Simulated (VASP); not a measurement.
Computed with PBEsol GGA, VASP's PBE PAW potentials (set 64) (plane waves; VASP).

The input files of a VASP run:

### KPOINTS
```
k-points along high-symmetry lines
11
Line-mode
Reciprocal
  0.000000   0.000000   0.000000 ! GAMMA
  0.000000   0.000000   0.500000 ! X

  0.000000   0.000000   0.500000 ! X
 -0.500000   0.500000   0.500000 ! M

 -0.500000   0.500000   0.500000 ! M
  0.000000   0.000000   0.000000 ! GAMMA

  0.000000   0.000000   0.000000 ! GAMMA
  0.324423   0.324423  -0.324423 ! Z

 -0.324423   0.675577   0.324423 ! Z_0
 -0.500000   0.500000   0.500000 ! M

  0.000000   0.000000   0.500000 ! X
  0.250000   0.250000   0.250000 ! P

  0.250000   0.250000   0.250000 ! P
  0.000000   0.500000   0.000000 ! N

  0.000000   0.500000   0.000000 ! N
  0.000000   0.000000   0.000000 ! GAMMA
```

**INCAR**
```
LCHARG = .FALSE.
PREC = Accurate
NELM = 100   # most electronic steps
EDIFF = 1E-7
ENCUT = 400
LREAL = .FALSE.   # projection in real space or not
LASPH = .TRUE.   # aspherical one-centre terms
ISMEAR = 0
SIGMA = 0.05
GGA = PS   # PBEsol
LWAVE = .FALSE.
LMAXMIX = 6
ALGO = Normal
LORBIT = 11   # lm-projected
SYSTEM = Ta
ICHARG = 11   # fixed density
```

File POSCAR:
```
Ta
1
   -2.6118422991     2.6118422991     1.3901633146
    2.6118422991    -2.6118422991     1.3901633146
    2.6118422991     2.6118422991    -1.3901633146
Ta
2
Direct
  0.7500000000   0.2500000000   0.5000000000
  0.0000000000   0.0000000000   0.0000000000
```

POTCAR, in this order: Ta_pv (PBE.64 set). Program: vasp_std. Read from the step before: CHGCAR.

The run wrote:

### OSZICAR
```
       N       E                     dE             d eps       ncg     rms          rms(c)
DAV:   1     0.146760204257E+03    0.14676E+03   -0.11391E+04  2656   0.124E+03
DAV:   2    -0.215747246001E+02   -0.16833E+03   -0.16653E+03  3249   0.358E+02
DAV:   3    -0.250095134566E+02   -0.34348E+01   -0.33631E+01  3579   0.492E+01
DAV:   4    -0.250357362327E+02   -0.26223E-01   -0.26208E-01  2950   0.457E+00
DAV:   5    -0.250362070108E+02   -0.47078E-03   -0.47056E-03  3766   0.446E-01
DAV:   6    -0.250362166011E+02   -0.95903E-05   -0.95901E-05  2932   0.526E-02
DAV:   7    -0.250362170146E+02   -0.41345E-06   -0.41338E-06  3680   0.746E-03
DAV:   8    -0.250362170325E+02   -0.17917E-07   -0.18342E-07  2431   0.137E-03
   1 F= -.25036217E+02 E0= -.25033629E+02  d E =-.517661E-02
```

OUTCAR:
```
 val. band max:        5.1558313721   @ k =   0.1500   0.3500   0.1500

 cond. band min:       5.1710544131   @ k =   0.0250   0.0250   0.4750



 k-point     1 :       0.0000    0.0000    0.0000
  band No.  band energies     occupation
      1     -29.3238      2.00000
      2     -29.3238      2.00000
      3     -28.1932      2.00000
      4     -28.1932      2.00000
      5     -28.1507      2.00000
      6     -28.1367      2.00000
      7      -2.7040      2.00000
      8       0.8172      2.00000
      9       2.7908      2.00000
     10       2.9222      2.00000
     11       4.0884      2.00000
     12       8.5953      0.00000
     13       8.5953      0.00000
     14       8.6733      0.00000
     15       8.6733      0.00000

 k-point     2 :       0.0000    0.0000    0.0500
  band No.  band energies     occupation
      1     -29.3184      2.00000
      2     -29.3180      2.00000
      3     -28.2161      2.00000
      4     -28.2019      2.00000
      5     -28.1361      2.00000
      6     -28.1352      2.00000
      7      -2.6602      2.00000
      8       0.8505      2.00000
      9       2.8152      2.00000
     10       2.9053      2.00000
     11       4.0706      2.00000
     12       8.6107      0.00000
     13       8.6246      0.00000
     14       8.6986      0.00000
     15       8.7026      0.00000

 k-point     3 :       0.0000    0.0000    0.1000
  band No.  band energies     occupation
      1     -29.3022      2.00000
      2     -29.3007      2.00000
      3     -28.2589      2.00000
      4     -28.2279      2.00000
      5     -28.1342      2.00000
      6     -28.1141      2.00000
      7      -2.5299      2.00000
      8       0.9480      2.00000
      9       2.8578      2.00000
     10       2.8883      2.00000
     11       4.0204      2.00000
     12       8.6512      0.00000
     13       8.7049      0.00000
     14       8.7726      0.00000
     15       8.7834      0.00000

...
```

This crystal is a metal: the "val. band max" and "cond. band min" above are only the sampled levels next to the Fermi level, and the space between them is no band gap. The density is held fixed in this step, so its total energy and stress have no physical meaning. Unless said otherwise, spin-orbit coupling is left out, though it shifts the bands of the heavy elements here.

The structure was generated: Ta was put into the beta-Sn type (I4_1/amd), which need not be its known phase. It was relaxed first.
